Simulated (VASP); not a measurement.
Here is the system:

```
SrSe
1.0
    0.00000     3.15034     3.15034
    3.15034     0.00000     3.15034
    3.15034     3.15034     0.00000
Sr Se
1 1
Direct
  0.00000   0.00000   0.00000
  0.50000   0.50000   0.50000
```

Method: PBE GGA, VASP's PBE PAW potentials (set 64) (plane waves; VASP). Numerical set-up: 480 eV cut-off, 8×8×8 Γ-centred mesh, Gaussian smearing of 0.050 eV, potentials Sr_sv Se.

Energy and stress use the plane-wave basis of the starting cell.

Q: The ions, cell shape and volume at an external pressure of 30.0 GPa are relaxed. Give the cell that the relaxation ends in.

A: 
```
SrSe
1.0
    0.00000     2.80680     2.80680
    2.80680     0.00000     2.80680
    2.80680     2.80680     0.00000
Sr Se
1 1
Direct
  0.00000   0.00000   0.00000
  0.50000   0.50000   0.50000
```
Space group Fm-3m (225), at a tolerance of 0.03 Å.

Q: How do energy and volume change from the first to the last step?

A: The energy (σ→0) changes by +633.9 meV/atom and the volume by -29.3 %, in 17 ionic steps.

The compound is SrSe in the rock salt structure. This run relaxes it under an external pressure of 30 GPa. Symmetry was kept, so distortions that lower it aren't found.
